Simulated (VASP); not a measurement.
VASP runs on Cu4KAs2 (space group R-3m) share one base input (PBEsol GGA, plane waves, VASP's PBE PAW potentials (set 64)) and change the settings named in each case.

### INCAR
```
# general
SYSTEM =K(Cu2As)2
PREC   =Accurate
ENCUT  =300   # plane-wave cut-off (eV)
LREAL  =F   # projection in real space or not
LASPH  =T

# electronic loop
EDIFF  =1E-6   # SCF stop (eV)
NELM   =100   # most electronic steps
ALGO   =Normal   # blocked Davidson
LMAXMIX=4   # l cut-off of mixed one-centre charges

# smearing
ISMEAR =-1   # Fermi-Dirac
SIGMA  =0.05

# functional
GGA    =PS

# ions
ISIF   =2

# output
LWAVE  =F
LCHARG =F
```

File POSCAR:
```
K(Cu2As)2
1.0
  2.0434350000   1.1797780000   8.6222530000
 -2.0434350000   1.1797780000   8.6222530000
  0.0000000000  -2.3595550000   8.6222530000
K Cu As
1 4 2
direct
  0.0000000000   0.0000000000   0.0000000000
  0.8546770000   0.8546770000   0.8546770000
  0.1453230000   0.1453230000   0.1453230000
  0.5533930000   0.5533930000   0.5533930000
  0.4466070000   0.4466070000   0.4466070000
  0.7591870000   0.7591870000   0.7591870000
  0.2408130000   0.2408130000   0.2408130000
```

**KPOINTS**
```
kpoints
0
G
  5 5 5
```

POTCAR, in this order: K_sv Cu As (PBE.64 set). Program: vasp_std.

| change | E (eV/atom) | P (GPa) | −TS (eV) |
|---|---|---|---|
| base run | -4.2659 | -2.36 | -0.0168 |
| GGA removed, POTCAR K_sv Cu As (LDA.64 set) | -4.5791 | -5.61 | -0.0168 |
| GGA_COMPAT = .FALSE., LNONCOLLINEAR = .TRUE., LSORBIT = .TRUE., MAGMOM = 0.0 0.0 0.0 0.0 0.0 0.0 0.0 0.0 0.0 0.0 0.0 0.0 0.0 0.0 0.0 0.0 0.0 0.0 0.0 0.0 0.0, program vasp_ncl | (withheld) | (withheld) | (withheld) |
| KPOINTS 1×1×1 Γ-centred mesh | (withheld) | (withheld) | (withheld) |

Q: Complete the blanks.

A: 
- GGA_COMPAT = .FALSE., LNONCOLLINEAR = .TRUE., LSORBIT = .TRUE., MAGMOM = 0.0 0.0 0.0 0.0 0.0 0.0 0.0 0.0 0.0 0.0 0.0 0.0 0.0 0.0 0.0 0.0 0.0 0.0 0.0 0.0 0.0, program vasp_ncl, E (eV/atom): -4.2730
- GGA_COMPAT = .FALSE., LNONCOLLINEAR = .TRUE., LSORBIT = .TRUE., MAGMOM = 0.0 0.0 0.0 0.0 0.0 0.0 0.0 0.0 0.0 0.0 0.0 0.0 0.0 0.0 0.0 0.0 0.0 0.0 0.0 0.0 0.0, program vasp_ncl, P (GPa): -2.35
- GGA_COMPAT = .FALSE., LNONCOLLINEAR = .TRUE., LSORBIT = .TRUE., MAGMOM = 0.0 0.0 0.0 0.0 0.0 0.0 0.0 0.0 0.0 0.0 0.0 0.0 0.0 0.0 0.0 0.0 0.0 0.0 0.0 0.0 0.0, program vasp_ncl, −TS (eV): -0.0168
- KPOINTS 1×1×1 Γ-centred mesh, E (eV/atom): -1.6001
- KPOINTS 1×1×1 Γ-centred mesh, P (GPa): 26.57
- KPOINTS 1×1×1 Γ-centred mesh, −TS (eV): -0.2384

Energies of different potentials or functionals have different zeros.

The structure comes from a computed database's Cu4KAs2 entry; how it stands against other phases isn't given here. The cell was not relaxed at this level. The electron count is odd and the run is not spin-polarised, which forces a metal.
